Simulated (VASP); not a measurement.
Given:

```yaml
crystal:
  lattice:
    - [3.89326, 0.00000, 0.00000]
    - [0.00000, 3.83486, 0.00000]
    - [0.00000, 0.00000, 3.89326]
  atoms:
    - { symbol: Tl, position: [0.00000, 0.00000, 0.00000] }
    - { symbol: Cl, position: [0.50000, 0.50000, 0.50000] }
```

The numbers are results of PBE GGA, VASP's PBE PAW potentials (set 64) (plane waves; VASP 6.6.1), not measurements. Settings: 480 eV cut-off, 6×6×6 Γ-centred mesh, Gaussian smearing of 0.050 eV, potentials Tl_d Cl.

Problem. What does the run give for the energy per atom (σ→0)?

Solution. 
```
Item                           Result
---------------------  --------------
energy per atom (σ→0)  -3.007 eV/atom
```

Only differences to runs with the same potentials and settings are physical.

The compound is TlCl in the CsCl type structure. This cell was strained or had an atom moved on purpose.
